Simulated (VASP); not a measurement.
Given:

```
CELL_PARAMETERS angstrom
      1.37246    -2.37717     0.00000
      1.37246     2.37717     0.00000
      0.00000     0.00000     4.39742
ATOMIC_POSITIONS crystal
  Tc 0.33333 0.66667 0.26137
  Tc 0.66667 0.33333 0.75000
```

Calculation: PBE GGA, VASP's PBE PAW potentials (set 64) (plane waves; VASP). Settings: 480 eV cut-off, 14×14×8 Γ-centred mesh, first-order Methfessel-Paxton smearing of 0.10 eV, potentials Tc_pv.

Question: Give the force on each atom (eV/Å).

Answer: 
```json
[
 {"atom": "Tc1", "Fx": "0.000", "Fy": "0.000", "Fz": "-0.057"},
 {"atom": "Tc2", "Fx": "0.000", "Fy": "0.000", "Fz": "0.057"}
]
```

Question: Give the stress tensor in GPa (positive for a compressed cell).

Answer: 
```
1.20  0.00  0.00
0.00  1.20  0.00
0.00  0.00  1.17
```
The pressure is its mean diagonal, 1.19 GPa.

The compound is Tc in the hcp structure. This cell was strained or had an atom moved on purpose.
